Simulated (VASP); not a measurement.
OSZICAR of a VASP run on SiSe₂ (space group Ibam):

OSZICAR:
```
       N       E                     dE             d eps       ncg     rms          rms(c)
DAV:   1     0.147332856674E+03    0.14733E+03   -0.10847E+04  1840   0.106E+03
DAV:   2    -0.173251428273E+02   -0.16466E+03   -0.15887E+03  2572   0.190E+02
DAV:   3    -0.295808818621E+02   -0.12256E+02   -0.12150E+02  2220   0.591E+01
DAV:   4    -0.298482172577E+02   -0.26734E+00   -0.26619E+00  2436   0.940E+00
DAV:   5    -0.298533278511E+02   -0.51106E-02   -0.51068E-02  2196   0.127E+00    0.975E+00
DAV:   6    -0.294350300548E+02    0.41830E+00   -0.47610E-01  2196   0.324E+00    0.558E+00
DAV:   7    -0.293199594125E+02    0.11507E+00   -0.44981E-01  2080   0.322E+00    0.834E-01
DAV:   8    -0.293189222220E+02    0.10372E-02   -0.38806E-02  2192   0.107E+00    0.345E-01
DAV:   9    -0.293191486612E+02   -0.22644E-03   -0.12671E-03  2404   0.216E-01    0.145E-01
DAV:  10    -0.293191919316E+02   -0.43270E-04   -0.17146E-04  2216   0.734E-02    0.614E-02
DAV:  11    -0.293192202586E+02   -0.28327E-04   -0.60400E-05  2116   0.475E-02    0.162E-02
DAV:  12    -0.293192230570E+02   -0.27984E-05   -0.70058E-06  2340   0.144E-02    0.932E-03
DAV:  13    -0.293192233183E+02   -0.26129E-06   -0.15252E-06  2164   0.681E-03    0.424E-03
DAV:  14    -0.293192234207E+02   -0.10245E-06   -0.16333E-07  1480   0.233E-03    0.103E-03
DAV:  15    -0.293192234326E+02   -0.11845E-07   -0.66972E-08  1328   0.141E-03
   1 F= -.29319223E+02 E0= -.29319223E+02  d E =0.000000E+00
```

Task: Which electronic solver shows in the log?

Result: It is blocked Davidson (ALGO = Normal, or the opening steps of other solvers). The INCAR had ALGO = Normal.

Task: Can the final energy be trusted as converged?

Result: The calculation finished and met its thresholds. It stopped with EDIFF = 1E-7, NELM = 100 (PBEsol GGA, plane waves, VASP's PBE PAW potentials (set 64)). Without a dispersion term in the relaxation, distances and binding between the weakly bound layers, chains or molecules are unreliable, and so is what depends on them.

The structure comes from a computed database's SiSe2 entry (Ibam); how it stands against other phases isn't given here. It was relaxed first, which changed the volume by -8 %.
